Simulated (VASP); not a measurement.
Calculation: LDA (Ceperley-Alder, Perdew-Zunger), VASP's LDA PAW potentials (set 64) (plane waves; VASP).

A VASP calculation is set up with these files.

File KPOINTS:
```
Automatic mesh
0
Gamma
9 9 9
0 0 0
```

File POSCAR:
```
CeAs
1
    0.0000000000     3.0430250000     3.0430250000
    3.0430250000     0.0000000000     3.0430250000
    3.0430250000     3.0430250000     0.0000000000
Ce As
1 1
Direct
  0.5000000000   0.5000000000   0.5000000000
  0.0000000000   0.0000000000   0.0000000000
```

INCAR:
```
ALGO = Normal
EDIFF = 1E-6
EDIFFG = -0.01
ENCUT = 400
IBRION = 2
ISIF = 3
ISMEAR = 1
ISPIN = 2
LASPH = T
LCHARG = F
LMAXMIX = 6
LORBIT = 10
LREAL = F
LWAVE = F
NELM = 100
NSW = 60
PREC = Accurate
SIGMA = 0.1
SYSTEM = CeAs
```

POTCAR, in this order: Ce As (LDA.64 set). Program: vasp_std. The INCAR's line for the spin-polarised start is left out here.

The run wrote:

### OUTCAR
```
 ion  position               nearest neighbor table
   1  0.500  0.500  0.500-   2 3.04   2 3.04   2 3.04   2 3.04   2 3.04   2 3.04
   2  0.000  0.000  0.000-   1 3.04   1 3.04   1 3.04   1 3.04   1 3.04   1 3.04
  LATTYP: Found a face centered cubic cell.
 ALAT       =     6.0860500000
 Subroutine PRICEL returns:
 Original cell was already a primitive cell.
 Subroutine GETGRP returns: Found 48 space group operations
The static configuration has the point symmetry O_h .
The dynamic configuration has the point symmetry O_h .
The overall configuration has the point symmetry O_h .
 Subroutine INISYM returns: Found 48 space group operations
 Subroutine IBZKPT returns following result:
 Found     35 irreducible k-points:

 Following reciprocal coordinates:
            Coordinates               Weight
  0.000000  0.000000  0.000000      1.000000
  0.111111  0.000000  0.000000      8.000000
  0.222222  0.000000  0.000000      8.000000
  0.333333  0.000000  0.000000      8.000000
  0.444444  0.000000  0.000000      8.000000
  0.111111  0.111111  0.000000      6.000000
  0.222222  0.111111  0.000000     24.000000
  0.333333  0.111111  0.000000     24.000000
...
```

File OSZICAR:
```
...
DAV:   4    -0.150939592172E+02   -0.77620E+00   -0.71102E+00  3080   0.195E+01
DAV:   5    -0.151296668135E+02   -0.35708E-01   -0.35465E-01  2384   0.355E+00    0.214E+02
DAV:   6    -0.156506566259E+02   -0.52099E+00   -0.16232E+01  2556   0.211E+01    0.204E+01
DAV:   7    -0.181469001081E+02   -0.24962E+01   -0.72428E+01  2768   0.741E+01    0.217E+02
DAV:   8    -0.186535834679E+02   -0.50668E+00   -0.48507E+00  2588   0.196E+01    0.162E+02
DAV:   9    -0.166063420078E+02    0.20472E+01   -0.14738E+00  2696   0.949E+00    0.104E+02
DAV:  10    -0.151362927392E+02    0.14700E+01   -0.24781E+00  2668   0.108E+01    0.439E+01
DAV:  11    -0.149530346829E+02    0.18326E+00   -0.27055E-01  3256   0.306E+00    0.347E+01
DAV:  12    -0.148156937032E+02    0.13734E+00   -0.26654E-01  2708   0.321E+00    0.154E+01
DAV:  13    -0.148151300254E+02    0.56368E-03   -0.13857E-02  3304   0.495E-01    0.174E+01
DAV:  14    -0.147738853312E+02    0.41245E-01   -0.83804E-02  2676   0.173E+00    0.744E+00
DAV:  15    -0.147618378663E+02    0.12047E-01   -0.29151E-02  2880   0.999E-01    0.336E+00
DAV:  16    -0.147573155700E+02    0.45223E-02   -0.22192E-02  2732   0.915E-01    0.230E+00
DAV:  17    -0.147585781698E+02   -0.12626E-02   -0.99006E-03  2892   0.592E-01    0.442E+00
DAV:  18    -0.147583966186E+02    0.18155E-03   -0.51118E-04  2900   0.145E-01    0.389E+00
DAV:  19    -0.147598428951E+02   -0.14463E-02   -0.51281E-03  2744   0.356E-01    0.803E+00
DAV:  20    -0.147582881806E+02    0.15547E-02   -0.56645E-03  2684   0.499E-01    0.414E+00
DAV:  21    -0.147580827942E+02    0.20539E-03   -0.56295E-03  2776   0.428E-01    0.873E-01
DAV:  22    -0.147581936334E+02   -0.11084E-03   -0.34548E-03  2696   0.401E-01    0.204E+00
DAV:  23    -0.147580851192E+02    0.10851E-03   -0.12586E-04  2752   0.875E-02    0.121E+00
DAV:  24    -0.147579858562E+02    0.99263E-04   -0.20108E-04  2708   0.103E-01    0.663E-01
DAV:  25    -0.147579712445E+02    0.14612E-04   -0.46451E-05  2916   0.572E-02    0.246E-01
DAV:  26    -0.147579677648E+02    0.34797E-05    0.22163E-05  2536   0.152E-02    0.930E-02
DAV:  27    -0.147579657829E+02    0.19819E-05    0.18918E-05  2096   0.132E-02    0.145E-01
DAV:  28    -0.147579638948E+02    0.18881E-05    0.22204E-05  1556   0.599E-03    0.507E-02
DAV:  29    -0.147579618933E+02    0.20015E-05    0.16789E-05  1624   0.533E-03    0.982E-03
DAV:  30    -0.147579603748E+02    0.15185E-05    0.14070E-05  1632   0.347E-03    0.100E-02
DAV:  31    -0.147579575977E+02    0.27771E-05    0.24631E-05  1512   0.228E-03    0.108E-02
DAV:  32    -0.147579533364E+02    0.42612E-05    0.36619E-05  1500   0.125E-03    0.828E-03
DAV:  33    -0.147579518030E+02    0.15335E-05    0.14752E-05  1464   0.698E-04    0.703E-03
DAV:  34    -0.147579505042E+02    0.12988E-05    0.11256E-05  1484   0.952E-04    0.247E-03
DAV:  35    -0.147579498041E+02    0.70010E-06    0.79954E-06  1460   0.973E-04
   1 F= -.14757950E+02 E0= -.14760614E+02  d E =-.147579E+02  mag=    -0.7983
       N       E                     dE             d eps       ncg     rms          rms(c)
DAV:   1    -0.231285439001E+02   -0.83706E+01   -0.16683E+02  1912   0.139E+02    0.508E+02
DAV:   2    -0.154173071574E+02    0.77112E+01   -0.32579E+01  2148   0.503E+01    0.154E+02
DAV:   3    -0.150275960214E+02    0.38971E+00   -0.21773E+00  2160   0.125E+01    0.460E+01
DAV:   4    -0.149010066247E+02    0.12659E+00   -0.39480E-01  2836   0.479E+00    0.577E+01
DAV:   5    -0.148730141995E+02    0.27992E-01   -0.75010E-01  2588   0.554E+00    0.224E+01
DAV:   6    -0.148728043638E+02    0.20984E-03   -0.91638E-01  2736   0.678E+00    0.295E+01
DAV:   7    -0.148528140457E+02    0.19990E-01   -0.22729E-01  2548   0.386E+00    0.339E+00
DAV:   8    -0.148589097753E+02   -0.60957E-02   -0.25751E-02  3176   0.107E+00    0.638E+00
DAV:   9    -0.148577565634E+02    0.11532E-02   -0.56896E-03  2580   0.638E-01    0.336E+00
DAV:  10    -0.148570459110E+02    0.71065E-03   -0.64188E-03  2676   0.546E-01    0.167E-01
DAV:  11    -0.148570765651E+02   -0.30654E-04   -0.20834E-04  3120   0.976E-02    0.273E-01
DAV:  12    -0.148570763987E+02    0.16642E-06   -0.11183E-05  2300   0.215E-02    0.168E-01
DAV:  13    -0.148570762786E+02    0.12013E-06   -0.18239E-06  1892   0.888E-03
   2 F= -.14857076E+02 E0= -.14857728E+02  d E =-.991265E-01  mag=     0.0064
       N       E                     dE             d eps       ncg     rms          rms(c)
DAV:   1    -0.182550490192E+02   -0.33980E+01   -0.40244E+01  2632   0.506E+01    0.229E+02
DAV:   2    -0.313605771562E+02   -0.13106E+02   -0.54518E+02  2360   0.214E+02    0.519E+02
DAV:   3    -0.288899384686E+02    0.24706E+01   -0.51418E+01  2412   0.679E+01    0.176E+02
DAV:   4    -0.196638859163E+02    0.92261E+01   -0.85881E+00  2364   0.262E+01    0.151E+02
DAV:   5    -0.166696932930E+02    0.29942E+01   -0.36686E+00  2652   0.170E+01    0.101E+02
DAV:   6    -0.155259164167E+02    0.11438E+01   -0.15413E+00  3028   0.985E+00    0.374E+01
DAV:   7    -0.149401506945E+02    0.58577E+00   -0.37306E+00  2616   0.125E+01    0.621E+01
DAV:   8    -0.151051321611E+02   -0.16498E+00   -0.11868E+00  2640   0.822E+00    0.412E+00
DAV:   9    -0.150971655647E+02    0.79666E-02   -0.17894E-02  2552   0.761E-01    0.688E+00
DAV:  10    -0.152840247716E+02   -0.18686E+00   -0.32879E-01  2672   0.381E+00    0.468E+01
DAV:  11    -0.149367077539E+02    0.34732E+00   -0.25761E+00  2576   0.106E+01    0.341E+01
DAV:  12    -0.149423954396E+02   -0.56877E-02   -0.55044E-02  2480   0.117E+00    0.222E+01
DAV:  13    -0.149424594922E+02   -0.64053E-04   -0.28970E-02  2740   0.943E-01    0.272E+01
DAV:  14    -0.149386416723E+02    0.38178E-02   -0.64122E-02  2584   0.176E+00    0.978E+00
DAV:  15    -0.149368253107E+02    0.18164E-02   -0.18452E-02  2560   0.858E-01    0.134E+01
DAV:  16    -0.149376580024E+02   -0.83269E-03   -0.38884E-03  2748   0.391E-01    0.150E+01
DAV:  17    -0.149376908835E+02   -0.32881E-04   -0.28137E-04  2892   0.987E-02    0.154E+01
DAV:  18    -0.149376634691E+02    0.27414E-04   -0.73403E-04  2624   0.146E-01    0.145E+01
DAV:  19    -0.149387362366E+02   -0.10728E-02   -0.15798E-03  2692   0.248E-01    0.146E+01
DAV:  20    -0.149362688650E+02    0.24674E-02   -0.16966E-02  2620   0.877E-01    0.479E+00
DAV:  21    -0.149367352403E+02   -0.46638E-03   -0.66271E-03  2684   0.519E-01    0.259E+00
DAV:  22    -0.149364828749E+02    0.25237E-03   -0.64162E-04  2676   0.163E-01    0.316E+00
DAV:  23    -0.149363126320E+02    0.17024E-03   -0.36533E-04  2644   0.131E-01    0.237E+00
DAV:  24    -0.149362144794E+02    0.98153E-04   -0.68287E-04  2636   0.171E-01    0.724E-01
DAV:  25    -0.149362141757E+02    0.30367E-06   -0.31397E-05  2980   0.316E-02    0.181E-01
DAV:  26    -0.149362188229E+02   -0.46472E-05   -0.29203E-05  2644   0.370E-02    0.378E-01
DAV:  27    -0.149362136179E+02    0.52050E-05   -0.14384E-05  2568   0.283E-02    0.199E-01
DAV:  28    -0.149362124673E+02    0.11507E-05   -0.45803E-06  2196   0.146E-02    0.302E-02
DAV:  29    -0.149362124279E+02    0.39372E-07   -0.36042E-06  2364   0.118E-02
   3 F= -.14936212E+02 E0= -.14937100E+02  d E =-.178263E+00  mag=     0.0001
       N       E                     dE             d eps       ncg     rms          rms(c)
DAV:   1    -0.149486930056E+02   -0.12481E-01   -0.19199E-01  2336   0.400E+00    0.184E+01
DAV:   2    -0.149587457686E+02   -0.10053E-01   -0.51322E-01  2568   0.484E+00    0.259E+01
DAV:   3    -0.149368756015E+02    0.21870E-01   -0.21203E-01  2592   0.311E+00    0.148E+00
DAV:   4    -0.149369080101E+02   -0.32409E-04   -0.20183E-03  2160   0.283E-01    0.139E+00
DAV:   5    -0.149367842164E+02    0.12379E-03   -0.89458E-04  2520   0.222E-01    0.139E-01
DAV:   6    -0.149367860502E+02   -0.18338E-05   -0.14907E-04  3100   0.633E-02    0.218E-01
DAV:   7    -0.149367877713E+02   -0.17211E-05   -0.38250E-06  1992   0.149E-02    0.211E-01
DAV:   8    -0.149367864120E+02    0.13593E-05   -0.69544E-06  2264   0.216E-02    0.174E-01
DAV:   9    -0.149367856946E+02    0.71746E-06   -0.13915E-06  1272   0.938E-03
   4 F= -.14936786E+02 E0= -.14937611E+02  d E =-.178836E+00  mag=     0.0015
```

### OUTCAR
```
------------------------ aborting loop because EDIFF is reached ----------------------------------------
  FORCE on cell =-STRESS in cart. coord.  units (eV):
  Direction    XX          YY          ZZ          XY          YZ          ZX
  --------------------------------------------------------------------------------------
  Total       -0.0098688     -0.0098688     -0.0098688     -0.0000000      0.0000000      0.0000000
  in kB       -0.3202725     -0.3202725     -0.3202725     -0.0000000      0.0000000      0.0000000
  external PRESSURE =      -0.3202725 kB  Pullay stress =       0.0000000 kB
  volume of cell :       49.37
      direct lattice vectors                 reciprocal lattice vectors
     0.000000000  2.911667902  2.911667902    -0.171722881  0.171722881  0.171722881
     2.911667902  0.000000000  2.911667902     0.171722881 -0.171722881  0.171722881
     2.911667902  2.911667902  0.000000000     0.171722881  0.171722881 -0.171722881
  FREE ENERGIE OF THE ION-ELECTRON SYSTEM (eV)
  ---------------------------------------------------
  free  energy   TOTEN  =       -14.9367856946 eV

  energy  without entropy=      -14.9392630968  energy(sigma->0) =      -14.93761150

 total charge

# of ion       s       p       d       f       tot
--------------------------------------------------
    1        2.020   5.718   0.932   0.980   9.651
    2        1.233   1.646   0.025   0.000   2.904
--------------------------------------------------
tot          3.253   7.365   0.957   0.980  12.555

 magnetization (x)

# of ion       s       p       d       f       tot
--------------------------------------------------
    1        0.000  -0.000   0.000   0.001   0.001
    2       -0.000  -0.000   0.000   0.000  -0.000
--------------------------------------------------
tot         -0.000  -0.000   0.000   0.001   0.001

 reached required accuracy - stopping structural energy minimisation
```
(Selected blocks of OUTCAR.)

### CONTCAR
```
CeAs
   1.00000000000000
     0.0000000000000000    2.9116679020071281    2.9116679020071281
     2.9116679020071277    0.0000000000000000    2.9116679020071281
     2.9116679020071277    2.9116679020071281    0.0000000000000000
  Ce              As
     1     1
Direct
     0.5000000000000000    0.5000000000000000    0.5000000000000000
     1.0000000000000000    0.0000000000000000    1.0000000000000000
```

Energy and stress use the plane-wave basis of the starting cell. The run has a spin-polarised start, but the moment vanishes as the cell shrinks, so the relaxed cell is that of a non-magnetic state. Real CeAs has local 4f moments on Ce, which plain LDA doesn't hold here; antiferromagnetic order and a Hubbard U weren't tried in this run.

The structure comes from a computed database's CeAs entry (Fm-3m); how it stands against other phases isn't given here. This run relaxes it. Symmetry was kept, so distortions that lower it aren't found. VASP warned that the highest band is occupied, so more bands are needed.
